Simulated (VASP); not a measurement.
# LuTlTeSe (R3m) in VASP: a series of runs, part 2 of 2

VASP 6.6.1.

## (3) Single point, PBE+D3(BJ)

This run uses another cell than the first one, of 29.83 Å³/atom.

Input file INCAR:

```
SYSTEM = LuTlTeSe
PREC = Accurate ; ENCUT = 520
EDIFF = 1E-7 ; ISMEAR = 0
SIGMA = 0.02 ; LREAL = .False.
LASPH = .True. ; NELM = 100
ALGO = Normal ; ISIF = 2
LWAVE = .False. ; LCHARG = .False.
GGA = PE ; IVDW = 12
NBANDS = 33
```

Input file KPOINTS:

```
regular mesh
0
Gamma
  9 9 9
  0 0 0
```

Input file POSCAR:

```
LuTlTeSe
1.0
    2.0874792101      1.2052050116      7.9036449581
   -2.0874792101      1.2052050116      7.9036449581
    0.0000000000     -2.4104150401      7.9036441931
Lu Tl Te Se
1 1 1 1
Direct
   -0.0057456550     -0.0057456550     -0.0057456550
    0.5024654259      0.5024654259      0.5024654259
    0.7373889238      0.7373889238      0.7373889238
    0.2658913052      0.2658913052      0.2658913052
```

Potentials or basis: VASP PAW PBE potentials, release 64 (Lu, Tl_d, Te, Se).

Launch:

```bash
cat potpaw_PBE.64/Lu/POTCAR potpaw_PBE.64/Tl_d/POTCAR potpaw_PBE.64/Te/POTCAR potpaw_PBE.64/Se/POTCAR > POTCAR
mpirun -np 1 vasp_std > vasp.out
```

OUTCAR:

```text
SYSTEM = LuTlTeSe
   PREC = Accurate
   ENCUT = 520
   EDIFF = 1E-7
   ISMEAR = 0
   LREAL = .False.
   LASPH = .True.
   NELM = 100
   ISIF = 2
   GGA = PE
   IVDW = 12
 IVDW          = 12

 ion  position               nearest neighbor table
   1  0.994  0.994  0.994-   4 2.82   4 2.82   4 2.82   3 3.02   3 3.02   3 3.02
   2  0.502  0.502  0.502-   4 3.33   4 3.33   4 3.33   3 3.35   3 3.35   3 3.35
   3  0.737  0.737  0.737-   1 3.02   1 3.02   1 3.02   2 3.35   2 3.35   2 3.35
   4  0.266  0.266  0.266-   1 2.82   1 2.82   1 2.82   2 3.33   2 3.33   2 3.33

  LATTYP: Found a trigonal (rhomboedric) cell.
 ALAT       =     8.2630316589
 COS(alpha) =     0.8723574476

  Lattice vectors:

 A1 = (   2.0874792101,   1.2052050116,   7.9036449581)
 A2 = (  -2.0874792101,   1.2052050116,   7.9036449581)
 A3 = (   0.0000000000,  -2.4104150401,   7.9036441931)

Analysis of symmetry for initial positions (statically):
=====================================================================
 Subroutine PRICEL returns:
 Original cell was already a primitive cell.

 Routine SETGRP: Setting up the symmetry group for a
 trigonal (rhombohedral) supercell.

 Subroutine GETGRP returns: Found  6 space group operations
 (whereof  6 operations were pure point group operations)
[... 172 lines left out ...]
 cond. band min:       5.4029312669   @ k =  -0.4444  -0.4444   0.1111
 fundamental gap:      0.7953147034
 Fermi energy:         4.7915753993

 k-point     1 :       0.0000    0.0000    0.0000
  band No.  band energies     occupation
      1     -52.1748      2.00000
      2     -22.8697      2.00000
      3     -22.8184      2.00000
      4     -22.8184      2.00000
      5      -8.6571      2.00000
      6      -6.8833      2.00000
[... 853 lines left out ...]
     32       9.6251      0.00000
     33      10.0907      0.00000

 [... further k-points ...]

------------------------ aborting loop because EDIFF is reached ----------------------------------------

 Edisp (eV)   -1.45228

 E8    (eV) :    -0.6999

  FORCE on cell =-STRESS in cart. coord.  units (eV):
  Direction    XX          YY          ZZ          XY          YZ          ZX
  --------------------------------------------------------------------------------------
  -------------------------------------------------------------------------------------
  Total       0.07683     0.07683     0.06561     0.00000     0.00000     0.00000
  in kB       1.03178     1.03178     0.88106     0.00000     0.00000     0.00000
  external pressure =        0.98 kB  Pullay stress =        0.00 kB

 VOLUME and BASIS-vectors are now :
 -----------------------------------------------------------------------------
  energy-cutoff  :      520.00
  volume of cell :      119.31
      direct lattice vectors                 reciprocal lattice vectors
     2.087479210  1.205205012  7.903644958     0.239523344  0.138288858  0.042174665
    -2.087479210  1.205205012  7.903644958    -0.239523344  0.138288858  0.042174665
     0.000000000 -2.410415040  7.903644193     0.000000000 -0.276577743  0.042174577

 POSITION                                       TOTAL-FORCE (eV/Angst)
 -----------------------------------------------------------------------------------
      0.00000     -0.00000     23.57470         0.000000     -0.000000      0.001850
      0.00000     -0.00000     11.91392         0.000000     -0.000000      0.002890
      0.00000     -0.00000     17.48418         0.000000     -0.000000      0.021537
      0.00000     -0.00000      6.30453         0.000000      0.000000     -0.026277
 -----------------------------------------------------------------------------------
    total drift:                                0.000000      0.000000     -0.001514

  FREE ENERGIE OF THE ION-ELECTRON SYSTEM (eV)
  ---------------------------------------------------
  free  energy   TOTEN  =       -19.4053597163 eV

  energy  without entropy=      -19.4053597163  energy(sigma->0) =      -19.40535972
```

OSZICAR:

```text
N       E                     dE             d eps       ncg     rms          rms(c)
DAV:   1     0.317831371966E+03    0.31783E+03   -0.21052E+04  8069   0.392E+03
DAV:   2     0.152389948357E+02   -0.30259E+03   -0.28792E+03  6906   0.575E+02
DAV:   3    -0.166209563937E+02   -0.31860E+02   -0.31277E+02  6684   0.108E+02
DAV:   4    -0.185253648650E+02   -0.19044E+01   -0.18930E+01  8688   0.244E+01
DAV:   5    -0.185912552217E+02   -0.65890E-01   -0.65789E-01  7858   0.366E+00    0.721E+00
DAV:   6    -0.180107276155E+02    0.58053E+00   -0.10021E+00  9553   0.189E+01    0.416E+00
DAV:   7    -0.179492829498E+02    0.61445E-01   -0.69614E-01  7321   0.444E+00    0.138E+00
DAV:   8    -0.179517419684E+02   -0.24590E-02   -0.95930E-02  7575   0.256E+00    0.549E-01
DAV:   9    -0.179526678676E+02   -0.92590E-03   -0.75094E-03  8155   0.689E-01    0.242E-01
DAV:  10    -0.179528855684E+02   -0.21770E-03   -0.95020E-04 10057   0.265E-01    0.123E-01
DAV:  11    -0.179530643089E+02   -0.17874E-03   -0.32478E-04  7090   0.132E-01    0.385E-02
DAV:  12    -0.179530663357E+02   -0.20268E-05   -0.41771E-05  8088   0.600E-02    0.203E-02
DAV:  13    -0.179530802840E+02   -0.13948E-04   -0.25353E-05  6386   0.301E-02    0.469E-03
DAV:  14    -0.179530808299E+02   -0.54596E-06   -0.20083E-06  8001   0.977E-03    0.455E-03
DAV:  15    -0.179530807652E+02    0.64754E-07   -0.33471E-07  7298   0.522E-03
   1 F= -.19405360E+02 E0= -.19405360E+02  d E =-.560426E-41
```

stdout:

```text
POSCAR found type information on POSCAR LuTlTeSe
 POSCAR found :  4 types and       4 ions
 scaLAPACK will be used
 LDA part: xc-table for (Slater+PW92), standard interpolation
 POSCAR, INCAR and KPOINTS ok, starting setup
 FFT: planning ... GRIDC
 FFT: planning ... GRID_SOFT
 FFT: planning ... GRID
 WAVECAR not read
 entering main loop
```

It took 18 min on 1 thread of AMD EPYC 7R13 (Zen 3), shared host; peak memory 0.78 GiB.

Results:

* Free energy: -19.4054 eV
* Pressure: 0.1 GPa
* Largest force: 0.026 eV/Å
* Band gap on the k mesh: 0.80 eV (least direct gap 1.78 eV)
* Dispersion energy per atom: -0.363 eV

Forces on the atoms (eV/Å):
```
Lu   0.000  0.000  0.002
Tl   0.000  0.000  0.003
Te   0.000  0.000  0.022
Se   0.000  0.000 -0.026
```

Levels at points of the mesh, in eV from the valence-band top:
```tsv
k point	band 23	band 24	band 25	band 26	band 27	band 28
(0.00, 0.00, 0.00)	-2.12	-0.69	-0.69	1.98	1.98	2.06
```

Caveat: spin-orbit coupling is left out, which moves the levels of the heavy elements. A k mesh can miss the band edges.
